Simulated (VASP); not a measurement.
# HfOs (Pm-3m) in VASP: a series of runs

The runs below take HfOs through single point, relaxation of cell and atoms, with PBEsol.

All numbers are computed with VASP 6.6.1; they aren't measurements. Logs are shortened: lines on timing, memory, paths and dates and some standing lists are left out, and cuts for length are marked.

**1. The cell of the first run**

It takes space group Pm-3m (No. 221, cubic). Conventional cell: a = 3.224 Å, b = 3.224 Å, c = 3.224 Å, α = 90.00°, β = 90.00°, γ = 90.00°. Within 3.7 Å of Hf (site symmetry m-3m) lie 8 Os at 2.79 Å and 6 Hf at 3.22 Å. Within 3.7 Å of Os (site symmetry m-3m) lie 8 Hf at 2.79 Å and 6 Os at 3.22 Å.

**2. Single point, PBEsol**

File INCAR:

```
SYSTEM = HfOs
PREC = Accurate
ENCUT = 520
EDIFF = 1E-6
ISMEAR = -1
SIGMA = 0.05
LREAL = .FALSE.
LASPH = .TRUE.
NELM = 100
ALGO = Normal
ISIF = 2
LWAVE = .FALSE.
LCHARG = .FALSE.
GGA = PS
NBANDS = 16
```

File KPOINTS:

```
regular mesh
0
G
  13 13 13
  0 0 0
```

File POSCAR:

```
HfOs
1.0
    3.2242137939      0.0000000000      0.0000000000
    0.0000000000      3.2242137939      0.0000000000
    0.0000000000      0.0000000000      3.2242137939
Hf Os
1 1
Direct
    0.0000000000      0.0000000000      0.0000000000
    0.5000000000      0.5000000000      0.5000000000
```

Potentials or basis: VASP PAW PBE potentials, release 64 (Hf_pv, Os).

Run with:

```
cat potpaw_PBE.64/Hf_pv/POTCAR potpaw_PBE.64/Os/POTCAR > POTCAR
mpirun -np 1 vasp_std > vasp.out
```

OUTCAR:

```text
SYSTEM = HfOs
   PREC = Accurate
   ENCUT = 520
   EDIFF = 1E-6
   ISMEAR = -1
   LREAL = .FALSE.
   LASPH = .TRUE.
   NELM = 100
   ISIF = 2
   GGA = PS

 ion  position               nearest neighbor table
   1  0.000  0.000  0.000-   2 2.79   2 2.79   2 2.79   2 2.79   2 2.79   2 2.79   2 2.79   2 2.79

   2  0.500  0.500  0.500-   1 2.79   1 2.79   1 2.79   1 2.79   1 2.79   1 2.79   1 2.79   1 2.79

  LATTYP: Found a simple cubic cell.
 ALAT       =     3.2242137939

  Lattice vectors:

 A1 = (   3.2242137939,   0.0000000000,   0.0000000000)
 A2 = (   0.0000000000,   3.2242137939,   0.0000000000)
 A3 = (   0.0000000000,   0.0000000000,   3.2242137939)

Analysis of symmetry for initial positions (statically):
=====================================================================
 Subroutine PRICEL returns:
 Original cell was already a primitive cell.

 Routine SETGRP: Setting up the symmetry group for a
 simple cubic supercell.

 Subroutine GETGRP returns: Found 48 space group operations
 (whereof 48 operations were pure point group operations)
 out of a pool of 48 trial point group operations.

The static configuration has the point symmetry O_h .

Analysis of symmetry for dynamics (positions and initial velocities):
=====================================================================
 Subroutine PRICEL returns:
 Original cell was already a primitive cell.

 Routine SETGRP: Setting up the symmetry group for a
 simple cubic supercell.

 Subroutine GETGRP returns: Found 48 space group operations
 (whereof 48 operations were pure point group operations)
 out of a pool of 48 trial point group operations.

The dynamic configuration has the point symmetry O_h .

 Subroutine INISYM returns: Found 48 space group operations
 (whereof 48 operations are pure point group operations),
 and found     1 'primitive' translations

----------------------------------------------------------------------------------------

                                     Primitive cell

  volume of cell :      33.5175

  direct lattice vectors                    reciprocal lattice vectors
     3.224213794  0.000000000  0.000000000     0.310153130  0.000000000  0.000000000
     0.000000000  3.224213794  0.000000000     0.000000000  0.310153130  0.000000000
     0.000000000  0.000000000  3.224213794     0.000000000  0.000000000  0.310153130

  length of vectors
     3.224213794  3.224213794  3.224213794     0.310153130  0.310153130  0.310153130

  position of ions in fractional coordinates (direct lattice)
     0.000000000  0.000000000  0.000000000
     0.500000000  0.500000000  0.500000000

  ion indices of the primitive-cell ions
   primitive index   ion index
                 1           1
                 2           2

----------------------------------------------------------------------------------------

 KPOINTS: regular mesh

Automatic generation of k-mesh.
 Grid dimensions read from file:
 generate k-points for:   13   13   13

 Generating k-lattice:

  Cartesian coordinates                     Fractional coordinates (reciprocal lattice)
     0.023857933  0.000000000  0.000000000     0.076923077  0.000000000  0.000000000
     0.000000000  0.023857933  0.000000000     0.000000000  0.076923077  0.000000000
     0.000000000  0.000000000  0.023857933     0.000000000  0.000000000  0.076923077

  Length of vectors
     0.023857933  0.023857933  0.023857933

  Shift w.r.t. Gamma in fractional coordinates (k-lattice)
     0.000000000  0.000000000  0.000000000

 Subroutine IBZKPT returns following result:
 ===========================================

 Found     84 irreducible k-points:

 Following reciprocal coordinates:
            Coordinates               Weight
  0.000000  0.000000  0.000000      1.000000
  0.076923  0.000000  0.000000      6.000000
  0.153846  0.000000  0.000000      6.000000
  0.230769  0.000000  0.000000      6.000000
  0.307692  0.000000  0.000000      6.000000
  0.384615  0.000000  0.000000      6.000000
[... 16 lines left out ...]
  0.307692  0.307692  0.000000     12.000000
[... 42 lines left out ...]
  free energy    TOTEN  =       -24.14101898 eV

  energy without entropy =      -24.13769870  energy(sigma->0) =      -24.13935884

 E-fermi :   7.0018     XC(G=0): -12.9448

 val. band max:        6.9638318982   @ k =   0.3846   0.0769   0.0000
 cond. band min:       7.0487125525   @ k =   0.4615   0.4615   0.0769
 fundamental gap:      0.0848806543
 Fermi energy:         7.0017926990

 k-point     1 :       0.0000    0.0000    0.0000
  band No.  band energies     occupation
      1     -23.1691      2.00000
      2     -23.1691      2.00000
      3     -23.1691      2.00000
      4      -2.0291      2.00000
      5       1.6519      2.00000
      6       1.6519      2.00000
[... 8 lines left out ...]
     15      15.2611      0.00000
     16      15.2611      0.00000

 k-point     2 :       0.0769    0.0000    0.0000
  band No.  band energies     occupation
      1     -23.1946      2.00000
      2     -23.1682      2.00000
      3     -23.1682      2.00000
      4      -1.8900      2.00000
      5       1.7158      2.00000
      6       1.7563      2.00000
[... 8 lines left out ...]
     15      14.7716      0.00000
     16      16.1639      0.00000

 k-point     3 :       0.1538    0.0000    0.0000
  band No.  band energies     occupation
      1     -23.2648      2.00000
      2     -23.1656      2.00000
      3     -23.1656      2.00000
      4      -1.4834      2.00000
      5       1.9049      2.00000
      6       2.0458      2.00000
[... 8 lines left out ...]
     15      13.7171      0.00000
     16      17.7514      0.00000

 k-point     4 :       0.2308    0.0000    0.0000
  band No.  band energies     occupation
      1     -23.3621      2.00000
      2     -23.1620      2.00000
      3     -23.1620      2.00000
      4      -0.8410      2.00000
      5       2.2090      2.00000
      6       2.4441      2.00000
[... 8 lines left out ...]
     15      12.7848      0.00000
     16      19.5170      0.00000
[... 324 lines left out ...]
 k-point    22 :       0.4615    0.2308    0.0000
  band No.  band energies     occupation
      1     -23.5530      2.00000
      2     -23.3126      2.00000
      3     -23.1338      2.00000
      4       1.6320      2.00000
      5       2.1814      2.00000
      6       4.1718      2.00000
[... 8 lines left out ...]
     15      13.4696      0.00000
     16      19.2144      0.00000

 k-point    23 :       0.3077    0.3077    0.0000
  band No.  band energies     occupation
      1     -23.4335      2.00000
      2     -23.4019      2.00000
      3     -23.1342      2.00000
      4       0.9177      2.00000
      5       2.3478      2.00000
      6       4.1893      2.00000
[... 8 lines left out ...]
     15      14.0253      0.00000
     16      17.5879      0.00000

 k-point    24 :       0.3846    0.3077    0.0000
  band No.  band energies     occupation
      1     -23.4923      2.00000
      2     -23.4030      2.00000
      3     -23.1272      2.00000
      4       1.1930      2.00000
      5       2.0924      2.00000
      6       4.0641      2.00000
[... 8 lines left out ...]
     15      13.6533      0.00000
     16      17.9812      0.00000

 [... further k-points ...]
[... 5 lines left out ...]
  --------------------------------------------------------------------------------------
  -------------------------------------------------------------------------------------
  Total       -0.1999680     -0.1999680     -0.1999680      0.0000000      0.0000000     -0.0000000
  in kB       -9.5587184     -9.5587184     -9.5587184      0.0000000      0.0000000     -0.0000000
  external PRESSURE =      -9.5587184 kB  Pullay stress =       0.0000000 kB

 VOLUME and BASIS-vectors are now :
 -----------------------------------------------------------------------------
  energy-cutoff  :      520.00
  volume of cell :       33.52
      direct lattice vectors                 reciprocal lattice vectors
     3.224213794  0.000000000  0.000000000     0.310153130  0.000000000  0.000000000
     0.000000000  3.224213794  0.000000000     0.000000000  0.310153130  0.000000000
     0.000000000  0.000000000  3.224213794     0.000000000  0.000000000  0.310153130

 POSITION                                       TOTAL-FORCE (eV/Angst)
 -----------------------------------------------------------------------------------
      0.00000      0.00000      0.00000         0.000000      0.000000      0.000000
      1.61211      1.61211      1.61211         0.000000      0.000000      0.000000
 -----------------------------------------------------------------------------------
    total drift:                                0.000000      0.000000     -0.000000

  FREE ENERGIE OF THE ION-ELECTRON SYSTEM (eV)
  ---------------------------------------------------
  free  energy   TOTEN  =       -24.1410189848 eV

  energy  without entropy=      -24.1376986977  energy(sigma->0) =      -24.13935884
```

Run time: 20 s. Hardware: 1 thread of Intel Xeon Platinum 8259CL at 2.50GHz (Skylake/Cascade Lake), shared host; peak memory 0.18 GiB.

Results:

| Property | Result |
| --- | --- |
| Free energy | -24.1410 eV |
| Pressure | -1.0 GPa |
| Band gap on the k mesh | zero (bands 9 and 10 overlap by 0.95 eV) |

Caveat: the PAW data sets were made with another functional, which shifts forces and pressure a little; spin-orbit coupling is left out, which moves the levels of the heavy elements.

**3. Single point, PBEsol**

This run uses another cell than the first one, of 16.59 Å³/atom.

File INCAR:

```
ALGO = Normal
EDIFF = 1E-7
ENCUT = 520
GGA = PS
ISIF = 2
ISMEAR = -1
LASPH = T
LCHARG = F
LREAL = F
LWAVE = F
NBANDS = 16
NELM = 60
PREC = Accurate
SIGMA = 0.05
```

File KPOINTS:

```
k-points
0
Gamma
  13 13 13
```

File POSCAR:

```
HfOs
1.0
    3.2134303896      0.0000000000      0.0000000000
    0.0000000000      3.2134303896      0.0000000000
    0.0000000000      0.0000000000      3.2134303896
Hf Os
1 1
Direct
    0.0000000000      0.0000000000      0.0000000000
    0.5000000000      0.5000000000      0.5000000000
```

Potentials or basis: VASP PAW PBE potentials, release 64 (Hf_pv, Os).

Run with:

```
cat potpaw_PBE.64/Hf_pv/POTCAR potpaw_PBE.64/Os/POTCAR > POTCAR
mpirun -np 1 vasp_std > vasp.out
```

It took 21 s on 1 thread of Intel Xeon Platinum 8259CL at 2.50GHz (Skylake/Cascade Lake), shared host; peak memory 0.17 GiB.

The run converged. Its results:

```
Free energy            : -24.1403 eV
Pressure               : 1.5 GPa
Band gap on the k mesh : zero (bands 9 and 10 overlap by 0.98 eV)
```

Levels at points of the mesh, in eV from the Fermi level:
```csv
k point,band 5,band 6,band 7,band 8,band 9,band 10,band 11,band 12,band 13,band 14
"(0.00, 0.00, 0.00)",-5.43,-5.43,-1.54,-1.54,-1.54,2.63,2.63,6.32,6.32,6.32
```

Caveat: the PAW data sets were made with another functional, which shifts forces and pressure a little; spin-orbit coupling is left out, which moves the levels of the heavy elements.

**4. Single point, PBEsol**

This run uses another cell than the first one, of 16.93 Å³/atom.

File INCAR:

```
PREC     = Accurate       # precision mode
ENCUT    = 520            # plane-wave cutoff, eV
EDIFF    = 1E-6           # SCF threshold, eV
ISMEAR   = -1             # smearing method
SIGMA    = 0.05           # smearing width, eV
LREAL    = False          # projectors in reciprocal space
LASPH    = True           # aspherical terms in the spheres
NELM     = 80             # most SCF steps
ALGO     = Normal         # electronic algorithm
ISIF     = 2              # what is computed and relaxed
LWAVE    = False          # write WAVECAR
LCHARG   = False          # write CHGCAR
GGA      = PS             # functional
NBANDS   = 16             # bands
```

File KPOINTS:

```
regular mesh
0
Gamma
  13 13 13
```

File POSCAR:

```
HfOs
1.0
    3.2349255463      0.0000000000      0.0000000000
    0.0000000000      3.2349255463      0.0000000000
    0.0000000000      0.0000000000      3.2349255463
Hf Os
1 1
Direct
    0.0000000000      0.0000000000      0.0000000000
    0.5000000000      0.5000000000      0.5000000000
```

Run with:

```
cat potpaw_PBE.64/Hf_pv/POTCAR potpaw_PBE.64/Os/POTCAR > POTCAR
mpirun -np 1 vasp_std > vasp.out
```

Run time: 20 s. Hardware: 1 thread of Intel Xeon Platinum 8259CL at 2.50GHz (Skylake/Cascade Lake), shared host; peak memory 0.18 GiB.

It converged, with:

* Free energy: -24.1367 eV
* Pressure: -3.3 GPa
* Band gap on the k mesh: zero (bands 9 and 10 overlap by 0.92 eV)

Levels at points of the mesh, in eV from the Fermi level:
```csv
k point,band 6,band 7,band 8,band 9,band 10,band 11,band 12,band 13
"(0.00, 0.00, 0.00)",-5.27,-1.50,-1.50,-1.50,2.59,2.59,6.18,6.18
```

Caveat: the cell stands under tension; the PAW data sets were made with another functional, which shifts forces and pressure a little; spin-orbit coupling is left out, which moves the levels of the heavy elements.

**5. Relaxation of cell and atoms, PBEsol**

File INCAR:

```
PREC     = Accurate       # precision mode
ENCUT    = 600            # plane-wave cutoff, eV
EDIFF    = 1E-6           # SCF threshold, eV
ISMEAR   = -1             # smearing method
SIGMA    = 0.05           # smearing width, eV
LREAL    = False          # projectors in reciprocal space
LASPH    = True           # aspherical terms in the spheres
NELM     = 80             # most SCF steps
ALGO     = Normal         # electronic algorithm
ISIF     = 3              # what is computed and relaxed
LWAVE    = False          # write WAVECAR
LCHARG   = False          # write CHGCAR
GGA      = PS             # functional
IBRION   = 2              # ionic algorithm
NSW      = 80             # ionic steps
EDIFFG   = -0.01          # ionic threshold
```

File KPOINTS:

```
Automatic mesh
0
Gamma
  13 13 13
```

File POSCAR:

```
HfOs
1.0
    3.2242137939      0.0000000000      0.0000000000
    0.0000000000      3.2242137939      0.0000000000
    0.0000000000      0.0000000000      3.2242137939
Hf Os
1 1
Direct
    0.0000000000      0.0000000000      0.0000000000
    0.5000000000      0.5000000000      0.5000000000
```

Run with:

```
cat potpaw_PBE.64/Hf_pv/POTCAR potpaw_PBE.64/Os/POTCAR > POTCAR
mpirun -np 1 vasp_std > vasp.out
```

It took 54 s on 1 thread of AMD EPYC 9R45 (Zen 5), shared host; peak memory 0.18 GiB.

Results (log left out):

| Property | Result |
| --- | --- |
| Free energy | -24.1420 eV |
| Relaxed volume | 16.70 Å³/atom |
| Relaxed cell | a = 3.220 Å, b = 3.220 Å, c = 3.220 Å, α = 90.00°, β = 90.00°, γ = 90.00° |
| Space group after relaxing (to 0.1 Å) | Pm-3m (No. 221) |
| Energy gained by relaxing | 0.2 meV/atom |
| Ionic steps | 3 |
| Pressure after relaxing | 0.0 GPa |
| Band gap on the k mesh | zero (bands 9 and 10 overlap by 0.96 eV) |

The path:
| step | energy change (eV) | largest force (eV/Å) | pressure (GPa) | volume (Å³) |
| --- | --- | --- | --- | --- |
| 1 | 0.0000 | 0.0000 | -0.89 | 33.52 |
| 2 | 0.0021 | 0.0000 | 2.47 | 33.07 |
| 3 | -0.0004 | 0.0000 | 0.05 | 33.39 |

Final structure:
```cif
data_structure
_symmetry_space_group_name_H-M 'P 1'
_symmetry_Int_Tables_number 1
_cell_length_a 3.2202
_cell_length_b 3.2202
_cell_length_c 3.2202
_cell_angle_alpha 90.000
_cell_angle_beta 90.000
_cell_angle_gamma 90.000
_cell_volume 33.39
loop_
_atom_site_label
_atom_site_type_symbol
_atom_site_fract_x
_atom_site_fract_y
_atom_site_fract_z
_atom_site_occupancy
Hf1 Hf 0.00000 0.00000 0.00000 1
Os1 Os 0.50000 0.50000 0.50000 1
```

Levels at points of the mesh, in eV from the Fermi level:
| k point | band 6 | band 7 | band 8 | band 9 | band 10 | band 11 | band 12 | band 13 |
| --- | --- | --- | --- | --- | --- | --- | --- | --- |
| (0.00, 0.00, 0.00) | -5.38 | -1.53 | -1.53 | -1.53 | 2.62 | 2.62 | 6.28 | 6.28 |

Caveat: the PAW data sets were made with another functional, which shifts forces and pressure a little; spin-orbit coupling is left out, which moves the levels of the heavy elements.

**6. Relaxation of cell and atoms, PBEsol**

This run uses another cell than the first one, of 16.85 Å³/atom.

File INCAR:

```
SYSTEM = HfOs
ALGO = Normal
EDIFF = 1E-7
EDIFFG = -0.01
ENCUT = 600
GGA = PS
IBRION = 2
ISIF = 3
ISMEAR = -1
LASPH = .True.
LCHARG = .False.
LREAL = .False.
LWAVE = .False.
NELM = 100
NSW = 80
PREC = Accurate
SIGMA = 0.05
```

File KPOINTS:

```
k-points
0
Gamma
  13 13 13
  0 0 0
```

File POSCAR:

```
HfOs
1.0
    3.2300000000      0.0000000000      0.0000000000
    0.0000000000      3.2300000000      0.0000000000
    0.0000000000      0.0000000000      3.2300000000
Hf Os
1 1
Direct
    0.0000000000      0.0000000000      0.0000000000
    0.5000000000      0.5000000000      0.5000000000
```

Potentials or basis: VASP PAW PBE potentials, release 64 (Hf_pv, Os).

Run with:

```
cat potpaw_PBE.64/Hf_pv/POTCAR potpaw_PBE.64/Os/POTCAR > POTCAR
mpirun -np 1 vasp_std > vasp.out
```

It took 66 s on 1 thread of AMD EPYC 9R45 (Zen 5), shared host; peak memory 0.18 GiB.

The run converged. Its results:

```yaml
Free_energy: -24.1420 eV
Relaxed_volume: 16.70 Å³/atom
Relaxed_cell: a = 3.220 Å, b = 3.220 Å, c = 3.220 Å, α = 90.00°, β = 90.00°, γ = 90.00°
Space_group_after_relaxing_to_0.1_Å: Pm-3m (No. 221)
Energy_gained_by_relaxing: 1.1 meV/atom
Ionic_steps: 3
Pressure_after_relaxing: 0.0 GPa
Band_gap_on_the_k_mesh: zero (bands 9 and 10 overlap by 0.96 eV)
```

The path:
```
step  energy change (eV)  largest force (eV/Å)  pressure (GPa)  volume (Å³)
   1              0.0000                0.0000           -2.18        33.70
   2              0.0133                0.0000            6.31        32.59
   3             -0.0021                0.0000           -0.02        33.40
```

Final structure:
```
CELL_PARAMETERS angstrom
3.22029 0.00000 0.00000
0.00000 3.22029 0.00000
0.00000 0.00000 3.22029
ATOMIC_POSITIONS crystal
Hf 0.00000 0.00000 0.00000
Os 0.50000 0.50000 0.50000
```

Levels at points of the mesh, in eV from the Fermi level:
```csv
k point,band 6,band 7,band 8,band 9,band 10,band 11,band 12,band 13
"(0.00, 0.00, 0.00)",-5.38,-1.53,-1.53,-1.53,2.62,2.62,6.28,6.28
```

Caveat: the PAW data sets were made with another functional, which shifts forces and pressure a little; spin-orbit coupling is left out, which moves the levels of the heavy elements.

**7. Overview**

| task | cell | cutoff (eV) | gap on the mesh (eV) | pressure (GPa) | relaxed volume (Å³/atom) |
| --- | --- | --- | --- | --- | --- |
| single point | a = 3.224 Å, 2 atoms | 520 | none | -1.0 | - |
| single point | a = 3.213 Å, 2 atoms | 520 | none | 1.5 | - |
| single point | a = 3.235 Å, 2 atoms | 520 | none | -3.3 | - |
| relaxation of cell and atoms | relaxed from a = 3.224 Å, 2 atoms | 600 | none | 0.0 | 16.70 |
| relaxation of cell and atoms | relaxed from a = 3.230 Å, 2 atoms | 600 | none | 0.0 | 16.70 |

Alike in all rows: level PBEsol; potentials or basis VASP PAW PBE potentials, release 64 (Hf_pv, Os); no spin polarisation; k mesh 13 × 13 × 13; smearing fermi-dirac 0.05 eV.

Caveats: the PAW data sets were made with another functional, which shifts forces and pressure a little; spin-orbit coupling is left out, which moves the levels of the heavy elements; the cell stands under tension (at least some runs).

Absolute energies hang on the potentials; compare differences alone.
